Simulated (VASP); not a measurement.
# GeP2Pb (alpha-NaFeO2 type (invented)) (R-3m) in VASP: single point with PBEsol

Aim: the single point of GeP2Pb (alpha-NaFeO2 type (invented)) with PBEsol.

Everything below comes from runs of VASP 6.6.1. Logs are shortened: lines on timing, memory, paths and dates and some standing lists are left out, and cuts for length are marked.

### Step 1. The cell of the first run

It takes space group R-3m (No. 166, trigonal). The conventional cell has a = 4.045 Å, b = 4.045 Å, c = 19.815 Å, α = 90.00°, β = 90.00°, γ = 120.00°. Ge (site symmetry -3m) has 6 P at 2.86 Å within 3.8 Å. Pb (site symmetry -3m) has 6 P at 2.86 Å within 3.8 Å. Within 3.8 Å of P (site symmetry 3m) lie 3 Ge at 2.86 Å and 3 Pb at 2.86 Å.

### Step 2. Single point, PBEsol

File INCAR:

```
SYSTEM = GeP2Pb
  PREC = Accurate
  ENCUT = 520
  EDIFF = 1E-6
  ISMEAR = 0
  SIGMA = 0.1
  LREAL = .FALSE.
  LASPH = .TRUE.
  NELM = 100
  ALGO = Normal
  ISIF = 2
  LWAVE = .FALSE.
  LCHARG = .TRUE.
  GGA = PS
  LELF = .TRUE.
  LVHAR = .TRUE.
  NBANDS = 27
```

File KPOINTS:

```
regular mesh
0
G
  6 6 6
  0 0 0
```

File POSCAR:

```
GeP2Pb
1.0
    2.0223250000      1.1675900000      6.6048870000
   -2.0223250000      1.1675900000      6.6048870000
    0.0000000000     -2.3351800000      6.6048870000
Ge Pb P
1 1 2
Direct
    1.0000000000      0.0000000000      0.0000000000
    0.5000000000      0.5000000000      0.5000000000
    0.2500000000      0.2500000000      0.2500000000
    0.7500000000      0.7500000000      0.7500000000
```

Potentials or basis: VASP PAW PBE potentials, release 64 (Ge_d, Pb_d, P).

Command:

```bash
cat potpaw_PBE.64/Ge_d/POTCAR potpaw_PBE.64/Pb_d/POTCAR potpaw_PBE.64/P/POTCAR > POTCAR
mpirun -np 1 vasp_std > vasp.out
```

OUTCAR:

```text
SYSTEM = GeP2Pb
   PREC = Accurate
   ENCUT = 520
   EDIFF = 1E-6
   ISMEAR = 0
   LREAL = .FALSE.
   LASPH = .TRUE.
   NELM = 100
   ISIF = 2
   GGA = PS

 ion  position               nearest neighbor table
   1  0.000  0.000  0.000-   4 2.86   4 2.86   3 2.86   3 2.86   4 2.86   3 2.86
   2  0.500  0.500  0.500-   3 2.86   3 2.86   4 2.86   4 2.86   3 2.86   4 2.86
   3  0.250  0.250  0.250-   1 2.86   1 2.86   2 2.86   2 2.86   1 2.86   2 2.86
   4  0.750  0.750  0.750-   2 2.86   2 2.86   1 2.86   1 2.86   2 2.86   1 2.86

  LATTYP: Found a trigonal (rhomboedric) cell.
 ALAT       =     7.0055404571
 COS(alpha) =     0.8333333648

  Lattice vectors:

 A1 = (   2.0223250000,   1.1675900000,   6.6048870000)
 A2 = (  -2.0223250000,   1.1675900000,   6.6048870000)
 A3 = (   0.0000000000,  -2.3351800000,   6.6048870000)

Analysis of symmetry for initial positions (statically):
=====================================================================
 Subroutine PRICEL returns:
 Original cell was already a primitive cell.

 Routine SETGRP: Setting up the symmetry group for a
 trigonal (rhombohedral) supercell.

 Subroutine GETGRP returns: Found 12 space group operations
 (whereof 12 operations were pure point group operations)
 out of a pool of 12 trial point group operations.

The static configuration has the point symmetry D_3d.

Analysis of symmetry for dynamics (positions and initial velocities):
=====================================================================
 Subroutine PRICEL returns:
 Original cell was already a primitive cell.

 Routine SETGRP: Setting up the symmetry group for a
 trigonal (rhombohedral) supercell.

 Subroutine GETGRP returns: Found 12 space group operations
 (whereof 12 operations were pure point group operations)
 out of a pool of 12 trial point group operations.

The dynamic configuration has the point symmetry D_3d.

 Subroutine INISYM returns: Found 12 space group operations
 (whereof 12 operations are pure point group operations),
 and found     1 'primitive' translations

----------------------------------------------------------------------------------------

                                     Primitive cell

  volume of cell :      93.5746

  direct lattice vectors                    reciprocal lattice vectors
     2.022325000  1.167590000  6.604887000     0.247240181  0.142744171  0.050467681
    -2.022325000  1.167590000  6.604887000    -0.247240181  0.142744171  0.050467681
     0.000000000 -2.335180000  6.604887000     0.000000000 -0.285488342  0.050467681

  length of vectors
     7.005540457  7.005540457  7.005540516     0.289914802  0.289914802  0.289914781

  position of ions in fractional coordinates (direct lattice)
     0.000000000  0.000000000  0.000000000
     0.500000000  0.500000000  0.500000000
     0.250000000  0.250000000  0.250000000
     0.750000000  0.750000000  0.750000000

  ion indices of the primitive-cell ions
   primitive index   ion index
                 1           1
                 2           2
                 3           3
                 4           4

----------------------------------------------------------------------------------------

 KPOINTS: regular mesh

Automatic generation of k-mesh.
 Grid dimensions read from file:
 generate k-points for:    6    6    6

 Generating k-lattice:

  Cartesian coordinates                     Fractional coordinates (reciprocal lattice)
     0.041206697  0.023790695  0.008411280     0.166666667 -0.000000000  0.000000000
    -0.041206697  0.023790695  0.008411280    -0.000000000  0.166666667  0.000000000
     0.000000000 -0.047581390  0.008411280     0.000000000  0.000000000  0.166666667

  Length of vectors
     0.048319134  0.048319134  0.048319130

  Shift w.r.t. Gamma in fractional coordinates (k-lattice)
     0.000000000  0.000000000  0.000000000

 Subroutine IBZKPT returns following result:
 ===========================================

 Found     32 irreducible k-points:

 Following reciprocal coordinates:
            Coordinates               Weight
  0.000000  0.000000  0.000000      1.000000
  0.166667  0.000000 -0.000000      6.000000
  0.333333 -0.000000 -0.000000      6.000000
  0.500000  0.000000 -0.000000      3.000000
  0.166667  0.166667 -0.000000      6.000000
  0.333333  0.166667 -0.000000     12.000000
[... 16 lines left out ...]
  0.500000  0.500000  0.166667      6.000000
 -0.333333  0.500000  0.166667     12.000000
 [... further k-points ...]
   k-points           NKPTS =     32   k-points in BZ     NKDIM =     32   number of bands    NBANDS=     27
   number of dos      NEDOS =    301   number of ions     NIONS =      4
   total plane-waves  NPLWV = 157464
   dimension x,y,z NGX =    54 NGY =   54 NGZ =   54
   dimension x,y,z NGXF=   108 NGYF=  108 NGZF=  108
   ions per type =               1   1   2
   NGX,Y,Z   is equivalent  to a cutoff of  12.81, 12.81, 12.81 a.u.
   NGXF,Y,Z  is equivalent  to a cutoff of  25.63, 25.63, 25.63 a.u.
 SYSTEM =  GeP2Pb
   PREC   = accura    normal or accurate (medium, high low for compatibility)
   ISTART =      0    job   : 0-new  1-cont  2-samecut
   ICHARG =      2    charge: 1-file 2-atom 10-const
   ISPIN  =      1    spin polarized calculation?
   LNONCOLLINEAR =      F non collinear calculations
   LSORBIT =      F    spin-orbit coupling
   LASPH  =      T    aspherical Exc in radial PAW
   ENCUT  =  520.0 eV  38.22 Ry    6.18 a.u.  13.03 13.03 13.03*2*pi/ulx,y,z
   NELM   =    100;   NELMIN=  2; NELMDL= -5     # of ELM steps
   EDIFF  = 0.1E-05   stopping-criterion for ELM
   LREAL  =      F    real-space projection
   EDIFFG = 0.1E-04   stopping-criterion for IOM
   NSW    =      0    number of steps for IOM
   IBRION =     -1    ionic relax: 0-MD 1-quasi-New 2-CG
   NFREE  =      0    steps in history (QN), initial steepest desc. (CG)
   ISIF   =      2    stress and relaxation
   ISYM   =      2    0-nonsym 1-usesym 2-fastsym
   POTIM  = 0.5000    time-step for ionic-motion
   TEBEG  =    0.0;   TEEND  =   0.0 temperature during run
   PSTRESS=    0.0 pullay stress
   NELECT =      38.0000    total number of electrons
   NUPDOWN=      -1.0000    fix difference up-down
   EMIN   =  10.00;   EMAX   =-10.00  energy-range for DOS
   EFERMI =   0.00;   METHOD = LEGACY
   ISMEAR =     0;   SIGMA  =   0.10  broadening in eV -4-tet -1-fermi 0-gaus
   EFERMI_NEDOS =   21; number of points for ismear=-14 and -15
   IALGO  =     38    algorithm
   IMIX   =      4    mixing-type and parameters
     AMIX     =   0.40;   BMIX     =  1.00
     AMIX_MAG =   1.60;   BMIX_MAG =  1.00
  volume/ion in A,a.u.               =      23.39       157.87
  Fermi-wavevector in a.u.,A,eV,Ry     =   1.212318  2.290950 19.996700  1.469716
  Thomas-Fermi vector in A             =   2.347806
   LORBIT       =      0    0 simple, 1 ext, 2 COOP (PROOUT), +10 PAW based schemes
   GGA     = PS    functional components
   LHFCALC =     F    Hartree Fock is set to
   AEXX    =    0.0000 exact exchange contribution
   IVDW    =     0    specifies the selected vdW correction
   LEPSILON=     F    determine dielectric tensor
   LRPA    =     F    only Hartree local field effects (RPA)
 non-spin polarized calculation
 Gauss-broadening in eV      SIGMA  =   0.10
  energy-cutoff  :      520.00
  volume of cell :       93.57
 maximum number of plane-waves:      2550
 NGX is ok and might be reduce to    54
   NGX = 27   NGY = 27   NGZ = 27

 number of electron      38.0000006 magnetization

 Free energy of the ion-electron system (eV)
  ---------------------------------------------------
  ext. energy  EPLUGINS =         0.00000000
  ---------------------------------------------------
  free energy    TOTEN  =       -19.23846250 eV

  energy without entropy =      -19.22716154  energy(sigma->0) =      -19.23281202

 E-fermi :   5.2918     XC(G=0): -10.1568

 val. band max:        5.2887035061   @ k =   0.5000   0.5000   0.3333
 cond. band min:       5.4076106316   @ k =  -0.3333   0.3333   0.1667
 fundamental gap:      0.1189071256
 Fermi energy:         5.2917887453

 k-point     1 :       0.0000    0.0000    0.0000
  band No.  band energies     occupation
      1     -19.1478      2.00000
      2     -19.1478      2.00000
      3     -19.1458      2.00000
      4     -19.1442      2.00000
      5     -19.1442      2.00000
      6     -11.1929      2.00000
[... 19 lines left out ...]
     26      10.9479      0.00000
     27      11.8656      0.00000

 k-point     2 :       0.1667    0.0000   -0.0000
  band No.  band energies     occupation
      1     -19.1484      2.00000
      2     -19.1473      2.00000
      3     -19.1453      2.00000
      4     -19.1443      2.00000
      5     -19.1437      2.00000
      6     -11.2128      2.00000
[... 19 lines left out ...]
     26      10.4633      0.00000
     27      11.3365      0.00000

 k-point     3 :       0.3333   -0.0000   -0.0000
  band No.  band energies     occupation
      1     -19.1498      2.00000
      2     -19.1469      2.00000
      3     -19.1455      2.00000
      4     -19.1432      2.00000
      5     -19.1421      2.00000
      6     -11.2569      2.00000
[... 19 lines left out ...]
     26      11.1539      0.00000
     27      12.0700      0.00000

 k-point     4 :       0.5000    0.0000   -0.0000
  band No.  band energies     occupation
      1     -19.1505      2.00000
      2     -19.1469      2.00000
      3     -19.1458      2.00000
      4     -19.1424      2.00000
      5     -19.1412      2.00000
      6     -11.2794      2.00000
[... 19 lines left out ...]
     26      11.3379      0.00000
     27      11.4790      0.00000
[... 516 lines left out ...]
      4     -19.1431      2.00000
      5     -19.1417      2.00000
      6     -11.2578      2.00000
[... 19 lines left out ...]
     26      12.5906      0.00000
     27      13.0535      0.00000

 k-point    23 :       0.5000    0.5000    0.1667
  band No.  band energies     occupation
      1     -19.1498      2.00000
      2     -19.1469      2.00000
      3     -19.1455      2.00000
      4     -19.1432      2.00000
      5     -19.1421      2.00000
      6     -11.2572      2.00000
[... 19 lines left out ...]
     26      11.6597      0.00000
     27      11.9606      0.00000

 k-point    24 :      -0.3333    0.5000    0.1667
  band No.  band energies     occupation
      1     -19.1497      2.00000
      2     -19.1474      2.00000
      3     -19.1450      2.00000
      4     -19.1431      2.00000
      5     -19.1417      2.00000
      6     -11.2581      2.00000
[... 19 lines left out ...]
     26      11.5327      0.00000
     27      12.3782      0.00000

 [... further k-points ...]

------------------------ aborting loop because EDIFF is reached ----------------------------------------

  FORCE on cell =-STRESS in cart. coord.  units (eV):
  Direction    XX          YY          ZZ          XY          YZ          ZX
  --------------------------------------------------------------------------------------
  -------------------------------------------------------------------------------------
  Total       -4.5283537     -4.5283546     -5.2520316      0.0000000     -0.0000000      0.0000000
  in kB      -77.5341374    -77.5341529    -89.9248976      0.0000000     -0.0000000      0.0000000
  external PRESSURE =     -81.6643960 kB  Pullay stress =       0.0000000 kB

 VOLUME and BASIS-vectors are now :
 -----------------------------------------------------------------------------
  energy-cutoff  :      520.00
  volume of cell :       93.57
      direct lattice vectors                 reciprocal lattice vectors
     2.022325000  1.167590000  6.604887000     0.247240181  0.142744171  0.050467681
    -2.022325000  1.167590000  6.604887000    -0.247240181  0.142744171  0.050467681
     0.000000000 -2.335180000  6.604887000     0.000000000 -0.285488342  0.050467681

 POSITION                                       TOTAL-FORCE (eV/Angst)
 -----------------------------------------------------------------------------------
      0.00000      0.00000      0.00000         0.000000     -0.000000      0.000000
      0.00000      0.00000      9.90733        -0.000000      0.000000      0.000000
      0.00000      0.00000      4.95367         0.000000      0.000000      1.058561
      0.00000      0.00000     14.86100         0.000000     -0.000000     -1.058561
 -----------------------------------------------------------------------------------
    total drift:                                0.000000     -0.000000      0.000000

  FREE ENERGIE OF THE ION-ELECTRON SYSTEM (eV)
  ---------------------------------------------------
  free  energy   TOTEN  =       -19.2384624999 eV

  energy  without entropy=      -19.2271615425  energy(sigma->0) =      -19.23281202
```

Run time: 3 min. Hardware: 1 thread of Intel Xeon Platinum 8488C (Sapphire Rapids), shared host; peak memory 0.43 GiB.

What came out:

```yaml
Free_energy: -19.2385 eV
Pressure: -8.2 GPa
Largest_force: 1.059 eV/Å
Band_gap_on_the_k_mesh: zero (bands 19 and 20 overlap by 1.92 eV)
```

Forces on the atoms (eV/Å):
```
Ge   0.000  0.000  0.000
Pb   0.000  0.000  0.000
P    0.000  0.000  1.059
P    0.000  0.000 -1.059
```

Stress tensor (GPa, compression positive):
```
-7.75  0.00  0.00
 0.00 -7.75  0.00
 0.00  0.00 -8.99
```

Caveat: the cell stands under tension; the PAW data sets were made with another functional, which shifts forces and pressure a little; spin-orbit coupling is left out, which moves the levels of the heavy elements.
